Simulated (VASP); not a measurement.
Given:

```yaml
crystal:
  lattice:
    - [3.47159, 0.00000, 0.00000]
    - [-1.73579, 3.00649, 0.00000]
    - [0.00000, 0.00000, 5.99739]
  atoms:
    - { symbol: Pb, position: [0.33333, 0.66667, 0.25000] }
    - { symbol: Pb, position: [0.66667, 0.33333, 0.75000] }
```

Computed with PBE GGA, VASP's PBE PAW potentials (set 64) (plane waves; VASP). Settings: 400 eV cut-off, 9×9×5 Γ-centred mesh, first-order Methfessel-Paxton smearing of 0.10 eV, potentials Pb_d.

Problem. Predict the energy per atom (σ→0).

Solution. 
```yaml
energy per atom (σ→0): -3.543 eV/atom
```

The structure comes from a computed database's Pb entry (P6_3/mmc); how it stands against other phases isn't given here. The cell was not relaxed at this level.
